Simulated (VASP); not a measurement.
# TaO2 (P-3m1) in VASP: a series of runs

TaO2 is run at these levels: r2SCAN; tasks: single point.

Program: VASP 6.6.1. These are calculated values, not measurements. Logs are shortened: lines on timing, memory, paths and dates and some standing lists are left out, and cuts for length are marked.

## (1) The cell of the first run

It takes space group P-3m1 (No. 164, trigonal). The conventional cell has a = 3.055 Å, b = 3.055 Å, c = 4.824 Å, α = 90.00°, β = 90.00°, γ = 120.00°. Ta (site symmetry -3m) has 6 O at 2.07 Å within 2.7 Å. O (site symmetry 3m) has 3 Ta at 2.07 Å and 3 O at 2.79 Å within 2.8 Å.

## (2) Single point, r2SCAN, collinear spin

File POSCAR:

```
TaO2
1.0
    3.0547253031      0.0000000000      0.0000000000
   -1.5273626515      2.6454697140      0.0000000000
    0.0000000000      0.0000000000      4.8238294831
Ta O
1 2
Direct
    0.0000000000      0.0000000000      0.0000000000
    0.3333333333      0.6666666667      0.2239576272
    0.6666666667      0.3333333333      0.7760423728
```

File INCAR.step1:

```
  PREC = Accurate
  ENCUT = 520
  ISMEAR = 0
  SIGMA = 0.1
  LREAL = F
  LASPH = T
  NELM = 150
  ISPIN = 2
  MAGMOM = 0.18 0 0
  LMAXMIX = 4
  NBANDS = 22
  GGA = PE
  ALGO = Normal
  EDIFF = 1E-4
  LWAVE = T
  LCHARG = F
```

File INCAR.step2:

```
  PREC = Accurate
  ENCUT = 520
  EDIFF = 1E-6
  ISMEAR = 0
  SIGMA = 0.1
  LREAL = F
  LASPH = T
  NELM = 150
  ALGO = Normal
  ISIF = 2
  LWAVE = F
  LCHARG = F
  ISPIN = 2
  MAGMOM = 0.18 0 0
  LORBIT = 11
  LMAXMIX = 4
  METAGGA = R2SCAN
  LMIXTAU = T
  NBANDS = 22
  ISTART = 1
```

File KPOINTS:

```
Automatic mesh
0
Gamma
  6 6 4
```

Potentials or basis: VASP PAW PBE potentials, release 64 (Ta_pv, O).

On the command line:

```bash
> cat potpaw_PBE.64/Ta_pv/POTCAR potpaw_PBE.64/O/POTCAR > POTCAR
> cp INCAR.step1 INCAR
> mpirun -np 1 vasp_std > vasp.out
> cp INCAR.step2 INCAR
> mpirun -np 1 vasp_std > vasp.out
```

OUTCAR:

```text
PREC = Accurate
   ENCUT = 520
   EDIFF = 1E-6
   ISMEAR = 0
   LREAL = F
   LASPH = T
   NELM = 150
   ISIF = 2
   ISPIN = 2
   LORBIT = 11
   METAGGA = R2SCAN
   ISTART = 1

 ion  position               nearest neighbor table
   1  0.000  0.000  0.000-   2 2.07   3 2.07   2 2.07   3 2.07   3 2.07   2 2.07
   2  0.333  0.667  0.224-   1 2.07   1 2.07   1 2.07
   3  0.667  0.333  0.776-   1 2.07   1 2.07   1 2.07

  LATTYP: Found a hexagonal cell.
 ALAT       =     3.0547253031
 C/A-ratio  =     1.5791369123

  Lattice vectors:

 A1 = (   3.0547253031,   0.0000000000,   0.0000000000)
 A2 = (  -1.5273626515,   2.6454697140,   0.0000000000)
 A3 = (   0.0000000000,   0.0000000000,   4.8238294831)

Analysis of symmetry for initial positions (statically):
=====================================================================
 Subroutine PRICEL returns:
 Original cell was already a primitive cell.

 Routine SETGRP: Setting up the symmetry group for a
 hexagonal supercell.

 Subroutine GETGRP returns: Found 12 space group operations
 (whereof 12 operations were pure point group operations)
 out of a pool of 24 trial point group operations.

The static configuration has the point symmetry D_3d.

Analysis of symmetry for dynamics (positions and initial velocities):
=====================================================================
 Subroutine PRICEL returns:
 Original cell was already a primitive cell.

 Routine SETGRP: Setting up the symmetry group for a
 hexagonal supercell.

 Subroutine GETGRP returns: Found 12 space group operations
 (whereof 12 operations were pure point group operations)
 out of a pool of 24 trial point group operations.

The dynamic configuration has the point symmetry D_3d.

Analysis of structural, dynamic, and magnetic symmetry:
=====================================================================
 Subroutine PRICEL returns:
 Original cell was already a primitive cell.

 Routine SETGRP: Setting up the symmetry group for a
 hexagonal supercell.

 Subroutine GETGRP returns: Found 12 space group operations
 (whereof 12 operations were pure point group operations)
 out of a pool of 24 trial point group operations.

The overall configuration has the point symmetry D_3d.

 Subroutine INISYM returns: Found 12 space group operations
 (whereof 12 operations are pure point group operations),
 and found     1 'primitive' translations

----------------------------------------------------------------------------------------

                                     Primitive cell

  volume of cell :      38.9823

  direct lattice vectors                    reciprocal lattice vectors
     3.054725303  0.000000000  0.000000000     0.327361678  0.189002353  0.000000000
    -1.527362652  2.645469714  0.000000000     0.000000000  0.378004705  0.000000000
     0.000000000  0.000000000  4.823829483     0.000000000  0.000000000  0.207304177

  length of vectors
     3.054725303  3.054725303  4.823829483     0.378004705  0.378004705  0.207304177

  position of ions in fractional coordinates (direct lattice)
     0.000000000  0.000000000  0.000000000
     0.333333333  0.666666667  0.223957627
     0.666666667  0.333333333  0.776042373

  ion indices of the primitive-cell ions
   primitive index   ion index
                 1           1
                 2           2
                 3           3

----------------------------------------------------------------------------------------

 KPOINTS: Automatic mesh

Automatic generation of k-mesh.
 Grid dimensions read from file:
 generate k-points for:    6    6    4

 Generating k-lattice:

  Cartesian coordinates                     Fractional coordinates (reciprocal lattice)
     0.054560280  0.031500392  0.000000000     0.166666667 -0.000000000  0.000000000
     0.000000000  0.063000784  0.000000000     0.000000000  0.166666667  0.000000000
     0.000000000  0.000000000  0.051826044     0.000000000  0.000000000  0.250000000

  Length of vectors
     0.063000784  0.063000784  0.051826044

  Shift w.r.t. Gamma in fractional coordinates (k-lattice)
     0.000000000  0.000000000  0.000000000

 Subroutine IBZKPT returns following result:
 ===========================================

 Found     24 irreducible k-points:

 Following reciprocal coordinates:
            Coordinates               Weight
  0.000000  0.000000  0.000000      1.000000
  0.166667  0.000000  0.000000      6.000000
  0.333333  0.000000  0.000000      6.000000
  0.500000 -0.000000  0.000000      3.000000
  0.166667  0.166667  0.000000      6.000000
  0.333333  0.166667  0.000000     12.000000
[... 16 lines left out ...]
  0.333333  0.166667  0.500000     12.000000
  0.333333  0.333333  0.500000      2.000000
   k-points           NKPTS =     24   k-points in BZ     NKDIM =     24   number of bands    NBANDS=     22
   number of dos      NEDOS =    301   number of ions     NIONS =      3
   total plane-waves  NPLWV =  20736
   dimension x,y,z NGX =    24 NGY =   24 NGZ =   36
   dimension x,y,z NGXF=    48 NGYF=   48 NGZF=   72
   ions per type =               1   2
   NGX,Y,Z   is equivalent  to a cutoff of  13.06, 13.06, 12.41 a.u.
   NGXF,Y,Z  is equivalent  to a cutoff of  26.12, 26.12, 24.81 a.u.
 SYSTEM =  unknown system
   PREC   = accura    normal or accurate (medium, high low for compatibility)
   ISTART =      1    job   : 0-new  1-cont  2-samecut
   ICHARG =      0    charge: 1-file 2-atom 10-const
   ISPIN  =      2    spin polarized calculation?
   LNONCOLLINEAR =      F non collinear calculations
   LSORBIT =      F    spin-orbit coupling
   LASPH  =      T    aspherical Exc in radial PAW
   ENCUT  =  520.0 eV  38.22 Ry    6.18 a.u.   5.68  5.68  8.97*2*pi/ulx,y,z
   NELM   =    150;   NELMIN=  2; NELMDL=  0     # of ELM steps
   EDIFF  = 0.1E-05   stopping-criterion for ELM
   LREAL  =      F    real-space projection
   EDIFFG = 0.1E-04   stopping-criterion for IOM
   NSW    =      0    number of steps for IOM
   IBRION =     -1    ionic relax: 0-MD 1-quasi-New 2-CG
   NFREE  =      0    steps in history (QN), initial steepest desc. (CG)
   ISIF   =      2    stress and relaxation
   ISYM   =      2    0-nonsym 1-usesym 2-fastsym
   POTIM  = 0.5000    time-step for ionic-motion
   TEBEG  =    0.0;   TEEND  =   0.0 temperature during run
   PSTRESS=    0.0 pullay stress
   NELECT =      23.0000    total number of electrons
   NUPDOWN=      -1.0000    fix difference up-down
   EMIN   =  10.00;   EMAX   =-10.00  energy-range for DOS
   EFERMI =   0.00;   METHOD = LEGACY
   ISMEAR =     0;   SIGMA  =   0.10  broadening in eV -4-tet -1-fermi 0-gaus
   EFERMI_NEDOS =   21; number of points for ismear=-14 and -15
   IALGO  =     38    algorithm
   IMIX   =      4    mixing-type and parameters
     AMIX     =   0.40;   BMIX     =  1.00
     AMIX_MAG =   1.60;   BMIX_MAG =  1.00
  volume/ion in A,a.u.               =      12.99        87.69
  Fermi-wavevector in a.u.,A,eV,Ry     =   1.373078  2.594741 25.651644  1.885343
  Thomas-Fermi vector in A             =   2.498627
   LORBIT       =     11    0 simple, 1 ext, 2 COOP (PROOUT), +10 PAW based schemes
   METAGGA = R2SCAN    functional components
   LHFCALC =     F    Hartree Fock is set to
   AEXX    =    0.0000 exact exchange contribution
   IVDW    =     0    specifies the selected vdW correction
   LEPSILON=     F    determine dielectric tensor
   LRPA    =     F    only Hartree local field effects (RPA)
 spin polarized calculation
 Gauss-broadening in eV      SIGMA  =   0.10
  energy-cutoff  :      520.00
  volume of cell :       38.98
 maximum number of plane-waves:      1085
 NGX is ok and might be reduce to    24
   NGX = 11   NGY = 11   NGZ = 17

 number of electron      22.9999999 magnetization       0.5990156

 Free energy of the ion-electron system (eV)
  ---------------------------------------------------
  ext. energy  EPLUGINS =         0.00000000
  ---------------------------------------------------
  free energy    TOTEN  =       -67.92988436 eV

  energy without entropy =      -67.92384726  energy(sigma->0) =      -67.92686581

 E-fermi :   4.7155     XC(G=0): -11.3835

 val. band max:        4.6806161930   @ k =   0.3333   0.0000   0.0000
 cond. band min:       4.7177594596   @ k =   0.0000   0.3333   0.2500
 fundamental gap:      0.0371432665
 Fermi energy:         4.7155195669

 spin component 1

 k-point     1 :       0.0000    0.0000    0.0000
  band No.  band energies     occupation
      1     -33.5416      1.00000
      2     -33.2153      1.00000
      3     -33.2153      1.00000
      4     -18.2047      1.00000
      5     -16.2024      1.00000
      6      -4.2156      1.00000
[... 14 lines left out ...]
     21      21.1502      0.00000
     22      21.5758      0.00000

 k-point     2 :       0.1667    0.0000    0.0000
  band No.  band energies     occupation
      1     -33.4945      1.00000
      2     -33.4436      1.00000
      3     -33.2600      1.00000
      4     -17.7799      1.00000
      5     -16.4702      1.00000
      6      -3.7583      1.00000
[... 14 lines left out ...]
     21      19.4736      0.00000
     22      21.8126      0.00000

 k-point     3 :       0.3333    0.0000    0.0000
  band No.  band energies     occupation
      1     -33.8824      1.00000
      2     -33.3867      1.00000
      3     -33.3483      1.00000
      4     -17.3128      1.00000
      5     -16.5824      1.00000
      6      -3.9030      1.00000
[... 14 lines left out ...]
     21      16.9501      0.00000
     22      20.5526      0.00000
[... 476 lines left out ...]
 k-point    23 :       0.3333    0.1667    0.5000
  band No.  band energies     occupation
      1     -33.9741      1.00000
      2     -33.5170      1.00000
      3     -33.3359      1.00000
      4     -17.2243      1.00000
      5     -16.4711      1.00000
      6      -4.0681      1.00000
[... 14 lines left out ...]
     21      17.2393      0.00000
     22      18.7244      0.00000

 k-point    24 :       0.3333    0.3333    0.5000
  band No.  band energies     occupation
      1     -33.8125      1.00000
      2     -33.8125      1.00000
      3     -33.3123      1.00000
      4     -16.8053      1.00000
      5     -16.8053      1.00000
      6      -3.1994      1.00000
[... 14 lines left out ...]
     21      16.8921      0.00000
     22      17.5459      0.00000
 Fermi energy:         4.7155195669

 spin component 2

 k-point     1 :       0.0000    0.0000    0.0000
  band No.  band energies     occupation
      1     -33.1336      1.00000
      2     -32.8849      1.00000
      3     -32.8849      1.00000
      4     -18.1245      1.00000
      5     -16.1353      1.00000
      6      -3.9983      1.00000
[... 14 lines left out ...]
     21      21.5736      0.00000
     22      21.8769      0.00000

 k-point     2 :       0.1667    0.0000    0.0000
  band No.  band energies     occupation
      1     -33.1205      1.00000
      2     -33.0783      1.00000
      3     -32.9291      1.00000
      4     -17.7014      1.00000
      5     -16.4030      1.00000
      6      -3.5587      1.00000
[... 14 lines left out ...]
     21      19.7576      0.00000
     22      22.2341      0.00000

 k-point     3 :       0.3333    0.0000    0.0000
  band No.  band energies     occupation
      1     -33.5515      1.00000
      2     -33.0163      1.00000
      3     -32.9759      1.00000
      4     -17.2428      1.00000
      5     -16.5111      1.00000
      6      -3.6827      1.00000
[... 14 lines left out ...]
     21      17.2744      0.00000
     22      20.7975      0.00000
[... 476 lines left out ...]
 k-point    23 :       0.3333    0.1667    0.5000
  band No.  band energies     occupation
      1     -33.6427      1.00000
      2     -33.1844      1.00000
      3     -32.9244      1.00000
      4     -17.1564      1.00000
      5     -16.3998      1.00000
      6      -3.8619      1.00000
[... 14 lines left out ...]
     21      17.5254      0.00000
     22      18.9258      0.00000

 k-point    24 :       0.3333    0.3333    0.5000
  band No.  band energies     occupation
      1     -33.4806      1.00000
      2     -33.4806      1.00000
      3     -32.9000      1.00000
      4     -16.7360      1.00000
      5     -16.7360      1.00000
      6      -3.0234      1.00000
[... 14 lines left out ...]
     21      17.3574      0.00000
     22      17.8886      0.00000

------------------------ aborting loop because EDIFF is reached ----------------------------------------

  FORCE on cell =-STRESS in cart. coord.  units (eV):
  Direction    XX          YY          ZZ          XY          YZ          ZX
  --------------------------------------------------------------------------------------
  -------------------------------------------------------------------------------------
  Total        0.4208645      0.4208645      0.1868507      0.0000000      0.0000000     -0.0000000
  in kB       17.2976035     17.2976035      7.6795949      0.0000000      0.0000000     -0.0000000
  external PRESSURE =      14.0916007 kB  Pullay stress =       0.0000000 kB

 VOLUME and BASIS-vectors are now :
 -----------------------------------------------------------------------------
  energy-cutoff  :      520.00
  volume of cell :       38.98
      direct lattice vectors                 reciprocal lattice vectors
     3.054725303  0.000000000  0.000000000     0.327361678  0.189002353  0.000000000
    -1.527362652  2.645469714  0.000000000     0.000000000  0.378004705  0.000000000
     0.000000000  0.000000000  4.823829483     0.000000000  0.000000000  0.207304177

 POSITION                                       TOTAL-FORCE (eV/Angst)
 -----------------------------------------------------------------------------------
      0.00000      0.00000      0.00000        -0.000000      0.000000     -0.000000
     -0.00000      1.76365      1.08033         0.000000     -0.000000      0.086327
      1.52736      0.88182      3.74350        -0.000000      0.000000     -0.086327
 -----------------------------------------------------------------------------------
    total drift:                                0.000000     -0.000000     -0.000000

  FREE ENERGIE OF THE ION-ELECTRON SYSTEM (eV)
  ---------------------------------------------------
  free  energy   TOTEN  =       -67.9298843608 eV

  energy  without entropy=      -67.9238472610  energy(sigma->0) =      -67.92686581

 total charge

# of ion       s       p       d       tot
------------------------------------------
    1        0.321   6.274   2.241   8.836
    2        1.577   3.499   0.000   5.076
    3        1.577   3.499   0.000   5.076
--------------------------------------------------
tot          3.475  13.272   2.241  18.987

 magnetization (x)

# of ion       s       p       d       tot
------------------------------------------
    1        0.008   0.002   0.415   0.425
    2        0.001   0.027   0.000   0.029
    3        0.001   0.027   0.000   0.029
--------------------------------------------------
tot          0.010   0.057   0.415   0.482
```

It took 3 min on 1 thread of Intel Xeon 8259CL, shared host; peak memory 0.2 GiB.

What came out:

| Item | Value |
| --- | --- |
| Free energy | -67.9299 eV |
| Pressure | 1.4 GPa |
| Largest force | 0.086 eV/Å |
| Net moment | 0.60 μB per cell |
| Site moments | Ta +0.42; O +0.03 μB |
| Valence electrons inside the program's atomic spheres | Ta 8.84; O 5.08 |

Forces in eV/Å, atoms in the order of the input:
```
Ta   0.000  0.000  0.000
O    0.000  0.000  0.086
O    0.000  0.000 -0.086
```

Caveat: the k points lie up to 0.40 Å⁻¹ apart; a moment this small can come from the mesh or the smearing; an empty level that is flat over the whole mesh marks a ghost state of the potentials, not a band; the PAW data sets were made with another functional, which shifts forces and pressure a little; spin-orbit coupling is left out, which moves the levels of the heavy elements.

## (3) Single point, r2SCAN

This run uses another cell than the first one, of 13.14 Å³/atom.

File POSCAR:

```
TaO2
1.0
    3.0581142731      0.0000000000      0.0000000000
   -1.5290571365      2.6484046482      0.0000000000
    0.0000000000      0.0000000000      4.8659074844
Ta O
1 2
Direct
    0.0000000000      0.0000000000      0.0000000000
    0.3333333333      0.6666666667      0.2215345398
    0.6666666667      0.3333333333      0.7784654602
```

File INCAR.step1:

```
SYSTEM = TaO2
PREC = Accurate
ENCUT = 520
ISMEAR = 0
SIGMA = 0.1
LREAL = .FALSE.
LASPH = .TRUE.
NELM = 60
NBANDS = 18
GGA = PE
ALGO = Normal
EDIFF = 1E-4
LWAVE = .TRUE.
LCHARG = .FALSE.
```

File INCAR.step2:

```
SYSTEM = TaO2
PREC = Accurate
ENCUT = 520
EDIFF = 1E-6
ISMEAR = 0
SIGMA = 0.1
LREAL = .FALSE.
LASPH = .TRUE.
NELM = 60
ALGO = Normal
ISIF = 2
LWAVE = .FALSE.
LCHARG = .FALSE.
METAGGA = R2SCAN
LMIXTAU = .TRUE.
NBANDS = 18
ISTART = 1
```

File KPOINTS:

```
Automatic mesh
0
G
  18 18 10
  0 0 0
```

Potentials or basis: VASP PAW PBE potentials, release 64 (Ta_pv, O).

On the command line:

```bash
> cat potpaw_PBE.64/Ta_pv/POTCAR potpaw_PBE.64/O/POTCAR > POTCAR
> cp INCAR.step1 INCAR
> mpirun -np 1 vasp_std > vasp.out
> cp INCAR.step2 INCAR
> mpirun -np 1 vasp_std > vasp.out
```

It took 13 min on 1 thread of Intel Xeon 8259CL, shared host; peak memory 0.34 GiB.

The run converged. Its results:

```
Free energy            : -67.9091 eV
Pressure               : 0.7 GPa
Largest force          : 0.242 eV/Å
Band gap on the k mesh : zero (an odd number of electrons rules out a gap without spin polarisation)
```

Forces in eV/Å, atoms in the order of the input:
```
Ta   0.000  0.000  0.000
O    0.000  0.000  0.242
O    0.000  0.000 -0.242
```

Stress tensor (GPa, compression positive):
```
0.16 0.00 0.00
0.00 0.16 0.00
0.00 0.00 1.90
```

Levels at points of the mesh, in eV from the Fermi level:
```
           k point  band 10  band 11  band 12  band 13  band 14  band 15
(0.00, 0.00, 0.00)    -4.69    -4.53     0.03     0.03     1.76     2.75
(0.50, 0.00, 0.00)    -5.41    -5.41    -0.60     2.11     2.48     5.66
(0.00, 0.00, 0.50)    -4.75    -4.75     0.00     0.00     1.76     4.60
(0.50, 0.00, 0.50)    -5.29    -4.81    -0.58     2.22     2.48     5.49
```

Caveat: the PAW data sets were made with another functional, which shifts forces and pressure a little; spin-orbit coupling is left out, which moves the levels of the heavy elements; an odd number of electrons without spin polarisation forces a metal; a magnetic or distorted state may lie lower.

The gap in the log of VASP goes by the Fermi energy; the results here count the filled bands.